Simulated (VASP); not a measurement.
# AlNiF5 (P1) in VASP: single point with r2SCAN+U

Aim: the single point of AlNiF5 with r2SCAN+U.

Program: VASP 6.6.1. These are calculated values, not measurements. Logs are shortened: lines on timing, memory, paths and dates and some standing lists are left out, and cuts for length are marked.

**1. The cell of the first run**

The typed cell holds 7 atoms: a = 3.392 Å, b = 5.098 Å, c = 4.816 Å, α = 86.69°, β = 109.55°, γ = 70.63°.

**2. Single point, r2SCAN+U**

Contents of POSCAR:

```
AlNiF5
1.0
    0.0194580000      0.0261560000      3.3921010000
    3.7027100000     -3.0672550000      1.6934070000
    3.5063890000      2.8573190000     -1.6534910000
Ni Al F
1 1 5
Direct
    0.9040920000      0.0441780000      0.9677560000
    0.9707840000      0.5169710000      0.4880380000
    0.9386050000      0.7437670000      0.7353020000
    0.0024990000      0.2421690000      0.2568280000
    0.5152220000      0.4958460000      0.5449280000
    0.6286210000      0.8067690000      0.1878120000
    0.3047260000      0.2143280000      0.8097470000
```

Contents of INCAR.step1:

```
ALGO = Normal ; EDIFF = 1E-4
ENCUT = 520 ; GGA = PE
ISMEAR = -5 ; LASPH = T
LCHARG = F ; LDAU = T
LDAUJ = 0.48 0 0 ; LDAUL = 2 -1 -1
LDAUTYPE = 1 ; LDAUU = 6.91 0 0
LMAXMIX = 4 ; LREAL = F
LWAVE = T ; NBANDS = 33
NELM = 150 ; PREC = Accurate
SIGMA = 0.1
```

Contents of INCAR.step2:

```
ALGO = Normal ; EDIFF = 1E-7
ENCUT = 520 ; ISIF = 2
ISMEAR = -1 ; ISTART = 1
LASPH = T ; LCHARG = F
LDAU = T ; LDAUJ = 0.48 0 0
LDAUL = 2 -1 -1 ; LDAUPRINT = 1
LDAUTYPE = 1 ; LDAUU = 6.91 0 0
LMAXMIX = 4 ; LMIXTAU = T
LORBIT = 11 ; LREAL = F
LWAVE = F ; METAGGA = R2SCAN
NBANDS = 33 ; NELM = 150
PREC = Accurate ; SIGMA = 0.1
```

Contents of KPOINTS:

```
Automatic mesh
0
Gamma
  6 4 4
  0 0.5 0.5
```

Potentials or basis: VASP PAW PBE potentials, release 64 (Ni, Al, F).

Launch:

```sh
$ cat potpaw_PBE.64/Ni/POTCAR potpaw_PBE.64/Al/POTCAR potpaw_PBE.64/F/POTCAR > POTCAR
$ cp INCAR.step1 INCAR
$ mpirun -np 1 vasp_std > vasp.out
$ cp INCAR.step2 INCAR
$ mpirun -np 1 vasp_std > vasp.out
```

OUTCAR:

```text
EDIFF = 1E-7
   ENCUT = 520
   ISIF = 2
   ISMEAR = -1
   ISTART = 1
   LASPH = T
   LORBIT = 11
   LREAL = F
   METAGGA = R2SCAN
   NELM = 150
   PREC = Accurate

 ion  position               nearest neighbor table
   1  0.904  0.044  0.968-   4 1.77   7 1.78   3 1.94   7 2.14   6 2.17   6 2.18
   2  0.971  0.517  0.488-   5 1.69   3 1.71   5 1.74   6 1.76   4 1.84   7 1.86
   3  0.939  0.744  0.735-   2 1.71   1 1.94
   4  0.002  0.242  0.257-   1 1.77   2 1.84
   5  0.515  0.496  0.545-   2 1.69   2 1.74
   6  0.629  0.807  0.188-   2 1.76   1 2.17   1 2.18
   7  0.305  0.214  0.810-   1 1.78   2 1.86   1 2.14

  LATTYP: Found a triclinic cell.
 ALAT       =     4.8753245918
 B/A-ratio  =     1.4793405946
 C/A-ratio  =     0.6958013940
 COS(alpha) =     0.0110432510
 COS(beta)  =     0.3653063467
 COS(gamma) =     0.7076428295

  Lattice vectors:

 A1 = (  -3.5258470000,  -2.8834750000,  -1.7386100000)
 A2 = (  -7.2090990000,   0.2099360000,  -0.0399160000)
 A3 = (  -0.0194580000,  -0.0261560000,  -3.3921010000)

Analysis of symmetry for initial positions (statically):
=====================================================================
 Subroutine PRICEL returns:
 Original cell was already a primitive cell.

 Routine SETGRP: Setting up the symmetry group for a
 triclinic supercell.

 Subroutine GETGRP returns: Found  1 space group operations
 (whereof  1 operations were pure point group operations)
 out of a pool of  2 trial point group operations.

The static configuration has the point symmetry C_1 .

Analysis of symmetry for dynamics (positions and initial velocities):
=====================================================================
 Subroutine PRICEL returns:
 Original cell was already a primitive cell.

 Routine SETGRP: Setting up the symmetry group for a
 triclinic supercell.

 Subroutine GETGRP returns: Found  1 space group operations
 (whereof  1 operations were pure point group operations)
 out of a pool of  2 trial point group operations.

[... 176 lines left out ...]
  o =  0.9816  v = -0.0069  0.0518  0.7303 -0.0568  0.6787  0.0000  0.0000  0.0000  0.0000  0.0000      0.0000  0.0000  0.0000  0.0000  0.0000  0.0000  0.0000  0.0000  0.0000  0.0000
  o =  0.9816  v =  0.0000  0.0000  0.0000  0.0000  0.0000 -0.0069  0.0518  0.7303 -0.0568  0.6787      0.0000  0.0000  0.0000  0.0000  0.0000  0.0000  0.0000  0.0000  0.0000  0.0000
  o =  0.9891  v =  0.0000  0.0000  0.0000  0.0000  0.0000  0.8243 -0.0873 -0.0212 -0.5589 -0.0089      0.0000  0.0000  0.0000  0.0000  0.0000  0.0000  0.0000  0.0000  0.0000  0.0000
  o =  0.9891  v =  0.8243 -0.0873 -0.0212 -0.5589 -0.0089  0.0000  0.0000  0.0000  0.0000  0.0000      0.0000  0.0000  0.0000  0.0000  0.0000  0.0000  0.0000  0.0000  0.0000  0.0000
  o =  1.0029  v =  0.0000  0.0000  0.0000  0.0000  0.0000 -0.5580  0.0197 -0.1016 -0.8227  0.0332      0.0000  0.0000  0.0000  0.0000  0.0000  0.0000  0.0000  0.0000  0.0000  0.0000
  o =  1.0029  v = -0.5580  0.0197 -0.1016 -0.8227  0.0332  0.0000  0.0000  0.0000  0.0000  0.0000      0.0000  0.0000  0.0000  0.0000  0.0000  0.0000  0.0000  0.0000  0.0000  0.0000
  o =  1.0159  v = -0.0938 -0.9472  0.2417  0.0035 -0.1885  0.0000  0.0000  0.0000  0.0000  0.0000      0.0000  0.0000  0.0000  0.0000  0.0000  0.0000  0.0000  0.0000  0.0000  0.0000
  o =  1.0159  v =  0.0000  0.0000  0.0000  0.0000  0.0000 -0.0938 -0.9472  0.2417  0.0035 -0.1885      0.0000  0.0000  0.0000  0.0000  0.0000  0.0000  0.0000  0.0000  0.0000  0.0000

 number of electron      47.9999999 magnetization

 Free energy of the ion-electron system (eV)
  ---------------------------------------------------
  ext. energy  EPLUGINS =         0.00000000
  ---------------------------------------------------
  free energy    TOTEN  =       -51.17395170 eV

  energy without entropy =      -51.17394814  energy(sigma->0) =      -51.17394992

 E-fermi :   2.8333     XC(G=0): -10.8482

 val. band max:        1.6000646995   @ k =   0.0000  -0.1250   0.3750
 cond. band min:       4.1037052666   @ k =   0.0000   0.3750   0.3750
 fundamental gap:      2.5036405671
 Fermi energy:         2.8333205622

 k-point     1 :       0.0000    0.1250    0.1250
  band No.  band energies     occupation
      1     -24.0711      2.00000
      2     -22.7016      2.00000
      3     -22.2765      2.00000
      4     -21.9693      2.00000
      5     -21.5802      2.00000
      6      -5.9249      2.00000
[... 853 lines left out ...]
     32      16.8980      0.00000
     33      17.5172      0.00000

 [... further k-points ...]

------------------------ aborting loop because EDIFF is reached ----------------------------------------

  FORCE on cell =-STRESS in cart. coord.  units (eV):
  Direction    XX          YY          ZZ          XY          YZ          ZX
  --------------------------------------------------------------------------------------
  -------------------------------------------------------------------------------------
  Total        1.9685521      3.9604023      8.7655592      1.0589994     -2.5518477      0.6393365
  in kB       43.3894259     87.2923713    193.2042237     23.3417111    -56.2460133     14.0918003
  external PRESSURE =     107.9620070 kB  Pullay stress =       0.0000000 kB

 VOLUME and BASIS-vectors are now :
 -----------------------------------------------------------------------------
  energy-cutoff  :      520.00
  volume of cell :       72.69
      direct lattice vectors                 reciprocal lattice vectors
     0.019458000  0.026156000  3.392101000     0.003206426  0.165912384  0.293504823
     3.702710000 -3.067255000  1.693407000     0.133932968 -0.164069731  0.000496843
     3.506389000  2.857319000 -1.653491000     0.143744083  0.172335218 -0.002153406

 POSITION                                       TOTAL-FORCE (eV/Angst)
 -----------------------------------------------------------------------------------
      3.57450      2.65333      1.54141        -1.807008      1.549644      1.727910
      3.64433     -0.16581      3.36147        -0.788645     -0.056179      0.567651
      5.35047     -0.15578      3.22753         3.018274     -0.362935      0.569033
      1.79727     -0.00889     -0.00610         1.273543     -0.375388     -0.112149
      3.75673      0.04962      1.68632        -1.112740     -0.462124     -1.363331
      3.65801     -1.92149      3.18799        -0.474032      0.369304     -0.318200
      3.63881      1.66428      0.05770        -0.109393     -0.662322     -1.070914
 -----------------------------------------------------------------------------------
    total drift:                                0.007414      0.009989      0.014078

  FREE ENERGIE OF THE ION-ELECTRON SYSTEM (eV)
  ---------------------------------------------------
  free  energy   TOTEN  =       -51.1739517014 eV

  energy  without entropy=      -51.1739481362  energy(sigma->0) =      -51.17394992

 total charge

# of ion       s       p       d       tot
------------------------------------------
    1        0.316   0.440   8.360   9.116
    2        0.293   0.428   0.000   0.721
    3        1.738   4.471   0.000   6.209
    4        1.736   4.452   0.000   6.188
    5        1.745   4.537   0.000   6.282
    6        1.740   4.441   0.000   6.182
    7        1.743   4.459   0.000   6.202
--------------------------------------------------
tot          9.311  23.228   8.360  40.899
```

Wall time 6.7 min (1 thread of Intel Xeon 6975P-C (Granite Rapids), shared host); peak memory 0.27 GiB.

Results:

```yaml
Free_energy: -51.1740 eV
Pressure: 10.8 GPa
Largest_force: 3.093 eV/Å
Band_gap_on_the_k_mesh: 2.50 eV (least direct gap 2.57 eV)
Valence_electrons_inside_the_program's_atomic_spheres: Ni 9.12; Al 0.72; F 6.21, 6.19, 6.28, 6.18, 6.20
```

Forces on the atoms (eV/Å):
```
Ni  -1.807  1.550  1.728
Al  -0.789 -0.056  0.568
F    3.018 -0.363  0.569
F    1.274 -0.375 -0.112
F   -1.113 -0.462 -1.363
F   -0.474  0.369 -0.318
F   -0.109 -0.662 -1.071
```

Eigenvalues of the final occupation matrices:
| site | spin | trace | eigenvalues |
| --- | --- | --- | --- |
| site 1 d | 1 | 4.20 | 0.21 0.98 0.99 1.00 1.02 |
| site 1 d | 2 | 4.20 | 0.21 0.98 0.99 1.00 1.02 |

Caveat: the stress differs along the axes, from 4 to 19 GPa; the PAW data sets were made with another functional, which shifts forces and pressure a little; a shifted mesh leaves out Γ, where band edges can lie; the run has no spin polarisation.
